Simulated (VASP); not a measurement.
A (001) film of Sn (diamond) is held to a substrate: the a axis is strained and b keeps its length, while the normal axis and the ions relax (no surfaces; a periodic cell). The starting cell, relaxed on a coarse 5×5×3 mesh, came out tetragonal rather than cubic: c falls short of √2·a, a numerical artefact about as large as the strains applied. All strains count from this cell, not from exactly cubic tin. Any small gap below is only the separation on the sampled k-points: the bands may cross between those points near Γ, so it does not establish a true gap. The starting cell:

```xyz
4
Lattice="4.6178 0.0000 0.0000 0.0000 4.6178 0.0000 0.0000 0.0000 6.3803" Properties=species:S:1:pos:R:3 pbc="T T T"
Sn     0.0000     0.0000     0.0000
Sn     2.3089     4.6178     1.5951
Sn     2.3089     2.3089     3.1901
Sn     0.0000     2.3089     4.7852
```

All values below come from LDA (Ceperley-Alder, Perdew-Zunger), VASP's LDA PAW potentials (set 64) (plane waves; VASP). The films relaxed at 500 eV, and energies and bands are at 400 eV on a 5×5×4 Γ-centred mesh. The normal strain counts from the bulk cell relaxed at the lower cut-off; gaps come from mesh and path in this cell's own zone, into which the crystal's zone is folded, and 0.00 means none. mBJ runs use the same cells.

Unless said otherwise, spin-orbit coupling is left out, though it shifts the bands of the heavy elements here.

```json
[
 {"strain along a (%)": "-2", "strain along the normal (%)": "?", "E over the lowest row (meV/atom)": "?", "gap, LDA (eV)": "?", "gap, mBJ (eV)": "?"},
 {"strain along a (%)": "-1", "strain along the normal (%)": "+0.51", "E over the lowest row (meV/atom)": "0.0", "gap, LDA (eV)": "0.00", "gap, mBJ (eV)": "0.04"},
 {"strain along a (%)": "+1", "strain along the normal (%)": "?", "E over the lowest row (meV/atom)": "?", "gap, LDA (eV)": "?", "gap, mBJ (eV)": "?"},
 {"strain along a (%)": "+2", "strain along the normal (%)": "-1.13", "E over the lowest row (meV/atom)": "2.2", "gap, LDA (eV)": "0.00", "gap, mBJ (eV)": "0.00"}
]
```

Problem. Complete the blanks.

Solution. 
- -2, strain along the normal (%): +1.10
- -2, E over the lowest row (meV/atom): 1.7
- -2, gap, LDA (eV): 0.00
- -2, gap, mBJ (eV): 0.00
- +1, strain along the normal (%): -0.54
- +1, E over the lowest row (meV/atom): 0.1
- +1, gap, LDA (eV): 0.00
- +1, gap, mBJ (eV): 0.04

The compound is Sn in the diamond structure, grey tin, stable below 13 °C.
